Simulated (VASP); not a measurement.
An input for the unnamed code (written as the equivalent of a VASP run, and not itself run):

Unnamed-code input:
```yaml
crystal:
  lattice:
    - [2.2262950, 1.2853520, 3.9751500]
    - [-2.2262950, 1.2853520, 3.9751500]
    - [0.0000000, -2.5707040, 3.9751500]
  atoms:
    - { symbol: Sb, position: [0.7503360, 0.7998820, 0.7750690] }
    - { symbol: Bi, position: [0.2496510, 0.2001050, 0.2249180] }
kpoints:
  mp_grid: { grid: [6, 6, 6] }
hamiltonian:
  xc: lda
  pseudopotentials: { kind: paw }
magnetization: { noncollinear: true, spin_orbit: true }
scf:
  occupations: { method: gaussian, width: 0.272 }
  max_iter: 100
output: { forces: true, stress: true, eigenvalues: true }
```

Write the VASP files for the same calculation (LDA+SOC).

This is not unique; one that fits is 
**KPOINTS**
```
Automatic
0
gamma
6 6 6
0 0 0
```

**INCAR**
```
ALGO = Normal
EDIFF = 1E-6
ENCUT = 300
GGA_COMPAT = .FALSE.
ISIF = 2
ISMEAR = 0
LASPH = .TRUE.
LCHARG = .FALSE.
LMAXMIX = 4
LNONCOLLINEAR = .TRUE.
LORBIT = 11
LREAL = .FALSE.
LSORBIT = .TRUE.
LWAVE = .FALSE.
MAGMOM = 6*0.0
NELM = 100
PREC = Accurate
SIGMA = 0.272
SYSTEM = BiSb
```

File POSCAR:
```
BiSb
1
    2.2262950000     1.2853520000     3.9751500000
   -2.2262950000     1.2853520000     3.9751500000
    0.0000000000    -2.5707040000     3.9751500000
Sb Bi
1 1
Direct
  0.7503360000   0.7998820000   0.7750690000
  0.2496510000   0.2001050000   0.2249180000
```

POTCAR, in this order: Sb Bi_d (LDA.64 set). Program: vasp_ncl.

What does not carry over: each code has its own PAW files, so the cut-off isn't converted (ENCUT is set for VASP's; basis.ecutwfc is left out, and the unnamed code then takes the one that its files recommend); the unnamed code stops its SCF on the density residual and VASP on the energy change (EDIFF); the unnamed code's lda is the Perdew-Wang form, while the LDA potentials of VASP carry Perdew-Zunger's.

The structure comes from a computed database's BiSb entry; how it stands against other phases isn't given here. The cell was not relaxed at this level. The run is one of a series of settings (GGA_COMPAT = .FALSE., LNONCOLLINEAR = .TRUE., LSORBIT = .TRUE., MAGMOM = 0.0 0.0 0.0 0.0 0.0 0.0, program vasp_ncl against the base run), some of them coarse on purpose.
